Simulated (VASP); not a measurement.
Computed with revTPSS meta-GGA, VASP's PBE PAW potentials (set 64) (plane waves; VASP).

VASP input:

KPOINTS:
```
Automatic mesh
0
Gamma
7 7 7
0 0 0
```

**KPOINTS_OPT**
```
k-points along high-symmetry lines
10
Line-mode
Reciprocal
  0.000000   0.000000   0.000000 ! GAMMA
  0.500000   0.000000   0.500000 ! X

  0.500000   0.000000   0.500000 ! X
  0.625000   0.250000   0.625000 ! U

  0.375000   0.375000   0.750000 ! K
  0.000000   0.000000   0.000000 ! GAMMA

  0.000000   0.000000   0.000000 ! GAMMA
  0.500000   0.500000   0.500000 ! L

  0.500000   0.500000   0.500000 ! L
  0.500000   0.250000   0.750000 ! W

  0.500000   0.250000   0.750000 ! W
  0.500000   0.000000   0.500000 ! X
```

INCAR:
```
ALGO  =  Normal
EDIFF  =  1E-7
ENCUT  =  520
ISIF  =  2
ISMEAR  =  -5
LASPH  =  .True.
LCHARG  =  .False.
LEFG  =  .True.
LMIXTAU  =  .True.
LORBIT  =  11
LREAL  =  .False.
LWAVE  =  .False.
METAGGA  =  RTPSS
NEDOS  =  601
NELM  =  100
PREC  =  Accurate
SYSTEM  =  Na2S
```

### POSCAR
```
Na2S
1
    0.0000000000     3.2796368840     3.2796368840
    3.2796368840     0.0000000000     3.2796368840
    3.2796368840     3.2796368840    -0.0000000000
Na S
2 1
Direct
  0.2500000000   0.2500000000   0.2500000000
  0.7500000000   0.7500000000   0.7500000000
  0.0000000000   0.0000000000   0.0000000000
```

POTCAR, in this order: Na_pv S (PBE.64 set). Program: vasp_std.

The run wrote:

### OUTCAR
```
 ion  position               nearest neighbor table
   1  0.250  0.250  0.250-
   2  0.750  0.750  0.750-
   3  0.000  0.000  0.000-
  LATTYP: Found a face centered cubic cell.
 ALAT       =     6.5592737680
 Subroutine PRICEL returns:
 Original cell was already a primitive cell.
 Subroutine GETGRP returns: Found 48 space group operations
The static configuration has the point symmetry O_h .
The dynamic configuration has the point symmetry O_h .
 Subroutine INISYM returns: Found 48 space group operations
 Subroutine IBZKPT returns following result:
 Found     20 irreducible k-points:

 Following reciprocal coordinates:
            Coordinates               Weight
  0.000000  0.000000  0.000000      1.000000
  0.142857  0.000000  0.000000      8.000000
  0.285714  0.000000  0.000000      8.000000
  0.428571  0.000000  0.000000      8.000000
  0.142857  0.142857  0.000000      6.000000
  0.285714  0.142857  0.000000     24.000000
  0.428571  0.142857  0.000000     24.000000
 -0.428571  0.142857  0.000000     24.000000
 -0.285714  0.142857  0.000000     24.000000
 -0.142857  0.142857  0.000000     12.000000
  0.285714  0.285714  0.000000      6.000000
  0.428571  0.285714  0.000000     24.000000
 -0.428571  0.285714  0.000000     24.000000
 -0.285714  0.285714  0.000000     12.000000
  0.428571  0.428571  0.000000      6.000000
 -0.428571  0.428571  0.000000     12.000000
  0.428571  0.285714  0.142857     24.000000
 -0.428571  0.285714  0.142857     48.000000
 -0.428571  0.428571  0.142857     24.000000
 -0.285714  0.428571  0.142857     24.000000
   k-points           NKPTS =     20   k-points in BZ     NKDIM =     20   number of bands    NBANDS=     14
   number of dos      NEDOS =    601   number of ions     NIONS =      3
   total plane-waves  NPLWV =  46656
...
```

**OSZICAR**
```
       N       E                     dE             d eps       ncg     rms          rms(c)
DAV:   1     0.154585234886E+03    0.15459E+03   -0.11285E+04   560   0.164E+03
DAV:   2     0.391670049177E+01   -0.15067E+03   -0.14857E+03   596   0.414E+02
DAV:   3    -0.101714203607E+02   -0.14088E+02   -0.13989E+02   716   0.125E+02
DAV:   4    -0.104887097654E+02   -0.31729E+00   -0.31691E+00   710   0.204E+01
DAV:   5    -0.104939294645E+02   -0.52197E-02   -0.52194E-02   768   0.267E+00    0.496E+00
DAV:   6    -0.140103685354E+02   -0.35164E+01   -0.73589E+00   560   0.379E+01    0.176E+00
DAV:   7    -0.134673135816E+02    0.54305E+00   -0.10791E+00   650   0.188E+01    0.144E+00
DAV:   8    -0.142005170244E+02   -0.73320E+00   -0.35759E-01   608   0.974E+00    0.111E+00
DAV:   9    -0.142081088408E+02   -0.75918E-02   -0.24099E-02   560   0.265E+00    0.688E-01
DAV:  10    -0.142366990991E+02   -0.28590E-01   -0.16457E-02   560   0.184E+00    0.346E-01
DAV:  11    -0.142073422694E+02    0.29357E-01   -0.81512E-02   560   0.330E+00    0.211E-01
DAV:  12    -0.142188880437E+02   -0.11546E-01   -0.87332E-03   596   0.110E+00    0.296E-01
DAV:  13    -0.142454900600E+02   -0.26602E-01   -0.70365E-02   560   0.310E+00    0.279E-01
DAV:  14    -0.142440874983E+02    0.14026E-02   -0.43218E-03   590   0.538E-01    0.549E-02
DAV:  15    -0.142457188432E+02   -0.16313E-02   -0.10129E-03   584   0.317E-01    0.440E-02
DAV:  16    -0.142456524323E+02    0.66411E-04   -0.58715E-05   668   0.746E-02    0.456E-02
DAV:  17    -0.142456670427E+02   -0.14610E-04   -0.29553E-04   590   0.193E-01    0.714E-03
DAV:  18    -0.142457293700E+02   -0.62327E-04   -0.43132E-05   578   0.664E-02    0.642E-03
DAV:  19    -0.142457299150E+02   -0.54506E-06   -0.45629E-06   596   0.200E-02    0.579E-03
DAV:  20    -0.142457279594E+02    0.19556E-05   -0.55064E-06   578   0.177E-02    0.584E-03
DAV:  21    -0.142457300503E+02   -0.20909E-05   -0.99022E-07   584   0.117E-02    0.193E-03
DAV:  22    -0.142457305106E+02   -0.46032E-06   -0.30221E-07   584   0.609E-03    0.101E-03
DAV:  23    -0.142457305896E+02   -0.78928E-07   -0.59197E-08   430   0.231E-03
   1 F= -.14245731E+02 E0= -.14245731E+02  d E =0.000000E+00
       N       E                     dE             ncg
       N       E                     dE             ncg
       N       E                     dE             ncg
```

### OUTCAR
```
------------------------ aborting loop because EDIFF is reached ----------------------------------------
  FORCE on cell =-STRESS in cart. coord.  units (eV):
  Direction    XX          YY          ZZ          XY          YZ          ZX
  --------------------------------------------------------------------------------------
  Total        0.0049623      0.0049623      0.0049623     -0.0000000      0.0000000      0.0000000
  in kB        0.1126911      0.1126911      0.1126911     -0.0000000      0.0000000      0.0000000
  external PRESSURE =       0.1126911 kB  Pullay stress =       0.0000000 kB
  volume of cell :       70.55
      direct lattice vectors                 reciprocal lattice vectors
     0.000000000  3.279636884  3.279636884    -0.152455902  0.152455902  0.152455902
     3.279636884  0.000000000  3.279636884     0.152455902 -0.152455902  0.152455902
     3.279636884  3.279636884  0.000000000     0.152455902  0.152455902 -0.152455902
 POSITION                                       TOTAL-FORCE (eV/Angst)
 -----------------------------------------------------------------------------------
      1.63982      1.63982      1.63982         0.000000      0.000000      0.000000
      4.91946      4.91946      4.91946        -0.000000     -0.000000     -0.000000
      0.00000      0.00000      0.00000         0.000000     -0.000000     -0.000000
 -----------------------------------------------------------------------------------
    total drift:                                0.000000      0.000000      0.000000
  FREE ENERGIE OF THE ION-ELECTRON SYSTEM (eV)
  ---------------------------------------------------
  free  energy   TOTEN  =       -14.2457305896 eV

  energy  without entropy=      -14.2457305896  energy(sigma->0) =      -14.24573059

 total charge

# of ion       s       p       d       tot
------------------------------------------
    1        0.062   5.994   0.000   6.056
    2        0.062   5.994   0.000   6.056
    3        1.295   2.438   0.000   3.733
--------------------------------------------------
tot          1.419  14.425   0.000  15.844

 Electric field gradients after diagonalization (V/A^2)
 (convention: |V_zz| > |V_xx| > |V_yy|)
----------------------------------------------------------------------
 ion       V_xx      V_yy      V_zz     asymmetry (V_yy - V_xx)/ V_zz
----------------------------------------------------------------------
   1      -0.002    -0.002     0.005       0.000
   2      -0.002    -0.002     0.005       0.000
   3       0.000     0.000    -0.000       0.000
```
(Selected blocks of OUTCAR.)

The compound is Na2S in the antifluorite structure. It was relaxed first.
